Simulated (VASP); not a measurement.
Consider the following.

```
TaSi2
1.0
    4.77700     0.00000     0.00000
   -2.38850     4.13700     0.00000
    0.00000     0.00000     6.56694
Ta Si
3 6
Direct
  0.00000   0.50000   0.33333
  0.50000   0.00000   0.00000
  0.50000   0.50000   0.66667
  0.84137   0.68273   0.00000
  0.15863   0.84137   0.66667
  0.31727   0.15863   0.33333
  0.15863   0.31727   0.00000
  0.84137   0.15863   0.66667
  0.68273   0.84137   0.33333
```

Computed with r2SCAN meta-GGA, VASP's PBE PAW potentials (set 64) (plane waves; VASP). Settings: 400 eV cut-off, 8×8×5 Γ-centred mesh, tetrahedra with Blöchl corrections, potentials Ta_pv Si.

The cores are frozen, which limits the accuracy of field gradients.

Q: Give the principal components of the electric field gradient (V/Å²) and the asymmetry η at each nucleus.

A: 
```json
[
 {"atom": "Ta1", "Vxx": "-49.3", "Vyy": "-4.7", "Vzz": "54.0", "η": "0.82"},
 {"atom": "Ta2", "Vxx": "-49.2", "Vyy": "-4.7", "Vzz": "54.0", "η": "0.82"},
 {"atom": "Ta3", "Vxx": "-49.3", "Vyy": "-4.7", "Vzz": "54.0", "η": "0.82"},
 {"atom": "Si4", "Vxx": "20.3", "Vyy": "7.2", "Vzz": "-27.4", "η": "0.48"},
 {"atom": "Si5", "Vxx": "20.3", "Vyy": "7.2", "Vzz": "-27.4", "η": "0.48"},
 {"atom": "Si6", "Vxx": "20.3", "Vyy": "7.2", "Vzz": "-27.4", "η": "0.48"},
 {"atom": "Si7", "Vxx": "20.3", "Vyy": "7.2", "Vzz": "-27.4", "η": "0.48"},
 {"atom": "Si8", "Vxx": "20.3", "Vyy": "7.2", "Vzz": "-27.4", "η": "0.48"},
 {"atom": "Si9", "Vxx": "20.3", "Vyy": "7.2", "Vzz": "-27.4", "η": "0.48"}
]
```

The structure comes from a computed database's TaSi2 entry (P6_422); how it stands against other phases isn't given here. It was relaxed first.
